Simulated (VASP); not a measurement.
Method: r2SCAN meta-GGA, VASP's PBE PAW potentials (set 64) (plane waves; VASP 6.6.1). For the first row: Numerical set-up: 400 eV cut-off, 7×7×4 Γ-centred mesh, tetrahedra with Blöchl corrections, potentials Ba_sv Cd P.

```
system                       energy (eV/atom)
---------------------------  ----------------
BaCd₂P₂ (space group P-3m1)          -17.6433
Ba (bcc)                             -26.4341
Cd (hcp)                             -20.0949
P (black)                             -8.9796
```

The references are the elements' solids at the same level; no temperature or zero-point terms are added.

Q: What is the formation energy per atom of BaCd2P2?

A: The references average (1×(-26.4341) + 2×(-20.0949) + 2×(-8.9796))/5 = -16.9166 eV, so the formation energy is -17.6433 − (-16.9166) = -0.727 eV/atom.
